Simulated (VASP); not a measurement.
Crystal: Zn4Te3O.

```
CELL_PARAMETERS angstrom
3.14836 0.00000 0.00000
0.00000 3.14836 0.00000
0.00000 0.00000 15.47561
ATOMIC_POSITIONS crystal
Zn 0.00000 0.00000 0.86342
Zn 0.00000 0.00000 0.13658
Zn 0.00000 0.00000 0.37807
Zn 0.00000 0.00000 0.62193
Te 0.50000 0.50000 0.25611
Te 0.50000 0.50000 0.50000
Te 0.50000 0.50000 0.74389
O 0.50000 0.50000 0.00000
```

The cell was built by a generator and needn't be a form met in nature.

```yaml
Program: VASP 6.6.1
Task: relaxation of cell and atoms
Functional: PBE
Potentials_or_basis: VASP PAW PBE potentials, release 64 (Zn, Te, O)
Cutoff: 520 eV
k_mesh: 4 × 4 × 1
Occupations: gaussian, width 0.15 eV
Spin: no spin polarisation
```

At the start: pressure 7.8 GPa; volume 19.17 Å³/atom.

**Question.** Where does the relaxation end?

**Answer.** Over 23 steps the energy falls by 490.5 meV/atom and the volume is 19.83 Å³/atom (+3.4 %); space group P4/mmm (No. 123, to 0.05 Å).

The path:
| step | energy change (eV) | largest force (eV/Å) | pressure (GPa) | volume (Å³) |
| --- | --- | --- | --- | --- |
| 1 | 0.0000 | 2.6521 | 7.85 | 153.40 |
| 2 | -0.9557 | 1.7953 | -1.55 | 175.21 |
| 3 | -0.9815 | 1.6613 | -2.76 | 179.37 |
| 4 | -1.4525 | 1.6887 | -2.47 | 175.39 |
| 5 | -2.7637 | 1.3554 | -0.84 | 163.76 |
| 6 | 1.1216 | 15.3888 | 25.55 | 141.88 |
| 7 | -2.8875 | 1.2170 | -0.24 | 161.97 |
| 8 | -3.1121 | 0.8116 | 5.93 | 152.17 |
| 9 | -3.1731 | 0.7605 | 3.19 | 156.05 |
| 10 | -3.4398 | 0.6468 | 1.77 | 160.56 |
| 11 | -3.4411 | 0.6385 | 1.31 | 161.03 |
| 12 | -3.5274 | 0.5059 | -0.43 | 164.63 |
| 13 | -3.5481 | 0.4276 | -2.16 | 168.57 |
| 14 | -3.6126 | 0.4541 | -2.08 | 167.06 |
| 15 | -3.7520 | 0.4984 | -0.93 | 162.58 |
| 16 | -3.6830 | 1.0465 | 2.16 | 153.85 |
| 17 | -3.7876 | 0.5167 | -0.28 | 159.91 |
| 18 | -3.7906 | 0.5759 | -0.33 | 159.04 |
| 19 | -3.8519 | 0.3926 | 0.47 | 157.15 |
| 20 | -3.8809 | 0.2409 | 1.65 | 154.45 |
| 21 | -3.9157 | 0.1838 | 0.49 | 157.44 |
| 22 | -3.9180 | 0.2235 | 0.00 | 158.54 |
| 23 | -3.9236 | 0.0585 | -0.18 | 158.63 |

Final structure:
```
Zn Te O
1.0
     3.16482    0.00000    0.00000
     0.00000    3.16482    0.00000
     0.00000    0.00000   15.83746
Zn Te O
4 3 1
Direct
  0.00000 0.00000 0.92225
  0.00000 0.00000 0.07774
  0.00000 0.00000 0.35759
  0.00000 0.00000 0.64241
  0.50000 0.50000 0.22029
  0.50000 0.50000 0.50000
  0.50000 0.50000 0.77971
  0.50000 0.50000 0.00000
```

Caveat: the k mesh is coarse (spacing up to 0.50 Å⁻¹), so the values aren't converged; the relaxation stopped at a loose force limit of 0.08 eV/Å, so its end isn't a converged minimum.

Time and hardware: the PBE cell relaxation behind this (8 atoms in its input) took 5.8 min of wall time on one MPI rank of Intel Xeon Platinum 8488C (Sapphire Rapids). The command was `mpirun -np 1 vasp_std > vasp.out`. The host was shared with other jobs.
